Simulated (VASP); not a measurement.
Level of theory: PBEsol GGA, VASP's PBE PAW potentials (set 64) (plane waves; VASP).

A VASP calculation is set up with these files.

INCAR:
```
# general
SYSTEM  = Dy
PREC    = Accurate
ENCUT   = 520
LREAL   = .FALSE.
LASPH   = .TRUE.
ICHARG  = 11

# electronic loop
EDIFF   = 1E-7
NELM    = 100
ALGO    = Normal
LMAXMIX = 6

# smearing
ISMEAR  = 0
SIGMA   = 0.05

# functional
GGA     = PS

# output
LWAVE   = .FALSE.
LCHARG  = .FALSE.
LORBIT  = 11
```

File POSCAR:
```
Dy
1
    1.7768241773    -3.0775495577     0.0000000000
    1.7768241773     3.0775495577     0.0000000000
    0.0000000000     0.0000000000     5.5066773188
Dy
2
Direct
  0.3333330000   0.6666670000   0.2500000000
  0.6666670000   0.3333330000   0.7500000000
```

KPOINTS:
```
k-points along high-symmetry lines
10
Line-mode
Reciprocal
  0.000000   0.000000   0.000000 ! GAMMA
  0.000000   0.500000   0.000000 ! M

  0.000000   0.500000   0.000000 ! M
 -0.333333   0.666667   0.000000 ! K

 -0.333333   0.666667   0.000000 ! K
  0.000000   0.000000   0.000000 ! GAMMA

  0.000000   0.000000   0.000000 ! GAMMA
  0.000000   0.000000   0.500000 ! A

  0.000000   0.000000   0.500000 ! A
  0.000000   0.500000   0.500000 ! L

  0.000000   0.500000   0.500000 ! L
 -0.333333   0.666667   0.500000 ! H

 -0.333333   0.666667   0.500000 ! H
  0.000000   0.000000   0.500000 ! A

  0.000000   0.500000   0.500000 ! L
  0.000000   0.500000   0.000000 ! M

 -0.333333   0.666667   0.500000 ! H
 -0.333333   0.666667   0.000000 ! K
```

POTCAR, in this order: Dy_3 (PBE.64 set). Program: vasp_std. Read from the step before: CHGCAR.

The resulting files:

### OSZICAR
```
       N       E                     dE             d eps       ncg     rms          rms(c)
DAV:   1     0.508715449964E+02    0.50872E+02   -0.88593E+03  2340   0.125E+03
DAV:   2    -0.655996173582E+01   -0.57432E+02   -0.56215E+02  2365   0.318E+02
DAV:   3    -0.101240862267E+02   -0.35641E+01   -0.32914E+01  3318   0.421E+01
DAV:   4    -0.102491961263E+02   -0.12511E+00   -0.12336E+00  2941   0.842E+00
DAV:   5    -0.102541752243E+02   -0.49791E-02   -0.49693E-02  3352   0.115E+00
DAV:   6    -0.102542895270E+02   -0.11430E-03   -0.11430E-03  3236   0.144E-01
DAV:   7    -0.102542914083E+02   -0.18813E-05   -0.18813E-05  3403   0.176E-02
DAV:   8    -0.102542914394E+02   -0.31072E-07   -0.31262E-07  2815   0.203E-03
   1 F= -.10254291E+02 E0= -.10251498E+02  d E =-.558724E-02
```

**OUTCAR**
```
 val. band max:        3.3099230991   @ k =   0.0000   0.3889   0.5000

 cond. band min:       3.3199280102   @ k =  -0.0741   0.5370   0.5000



 k-point     1 :       0.0000    0.0000    0.0000
  band No.  band energies     occupation
      1     -20.3342      2.00000
      2     -19.6539      2.00000
      3     -19.6539      2.00000
      4     -19.5173      2.00000
      5     -19.5173      2.00000
      6     -19.4526      2.00000
      7      -1.9734      2.00000
      8       0.9870      2.00000
      9       4.8036      0.00000
     10       5.0519      0.00000
     11       5.0519      0.00000
     12       5.5537      0.00000
     13       5.8260      0.00000

 k-point     2 :       0.0000    0.0556    0.0000
  band No.  band energies     occupation
      1     -20.3263      2.00000
      2     -19.6697      2.00000
      3     -19.6595      2.00000
      4     -19.5344      2.00000
      5     -19.5192      2.00000
      6     -19.4566      2.00000
      7      -1.8950      2.00000
      8       1.0624      2.00000
      9       4.6908      0.00000
     10       4.8326      0.00000
     11       5.1260      0.00000
     12       5.7095      0.00000
     13       5.7475      0.00000

 k-point     3 :       0.0000    0.1111    0.0000
  band No.  band energies     occupation
      1     -20.3031      2.00000
      2     -19.7154      2.00000
      3     -19.6752      2.00000
      4     -19.5828      2.00000
      5     -19.5247      2.00000
      6     -19.4685      2.00000
      7      -1.6652      2.00000
      8       1.2779      2.00000
      9       4.3810      0.00000
     10       4.4347      0.00000
     11       5.3467      0.00000
     12       5.4869      0.00000
     13       5.9340      0.00000

 k-point     4 :       0.0000    0.1667    0.0000
  band No.  band energies     occupation
      1     -20.2658      2.00000
      2     -19.7856      2.00000
      3     -19.6987      2.00000
      4     -19.6550      2.00000
...
```

The 4f electrons are frozen in the core of the lanthanide potential, so 4f levels and their magnetism are missing. Dy is a metal: bands cross the Fermi level, and the band maximum and minimum printed in OUTCAR don't bound a real gap. The density is held fixed in this step, so its total energy and stress have no physical meaning.

The compound is Dy in the hcp structure. It was relaxed first.
